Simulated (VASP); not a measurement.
## SiS$_{2}$ (space group I-42d): computed properties

Method: r2SCAN meta-GGA, VASP's PBE PAW potentials (set 64) (plane waves; VASP).

```
Property                                                                                  Value
---------------------------------------------  ------------------------------------------------
space group                                                                         I-42d (122)
cell                                           a = b = 5.544 Å, c = 8.713 Å, α = β = γ = 90.00°
volume per atom                                                                   22.32 Å³/atom
band gap (over mesh and band path)                                                      3.55 eV
smallest direct gap (over mesh and band path)                                           3.71 eV
density                                                                              2.29 g/cm³
```

```cif
data_S4Si2
_chemical_formula_sum 'Si2 S4'
_space_group_name_H-M_alt 'P 1'
_space_group_IT_number 1
_cell_length_a 5.86065
_cell_length_b 5.86065
_cell_length_c 5.86065
_cell_angle_alpha 123.546
_cell_angle_beta 123.546
_cell_angle_gamma 83.961
loop_
_space_group_symop_operation_xyz
  'x, y, z'
loop_
_atom_site_label
_atom_site_type_symbol
_atom_site_fract_x
_atom_site_fract_y
_atom_site_fract_z
_atom_site_occupancy
Si1 Si 0.75000 0.25000 0.50000 1
Si2 Si 0.00000 0.00000 0.00000 1
S1 S 0.09278 0.12500 0.46778 1
S2 S 0.87500 0.34278 0.96778 1
S3 S 0.65722 0.62500 0.53222 1
S4 S 0.37500 0.90722 0.03222 1
```

The structure comes from a computed database's SiS2 entry (I-42d); how it stands against other phases isn't given here. It was relaxed first. Symmetry was kept, so distortions that lower it aren't found.
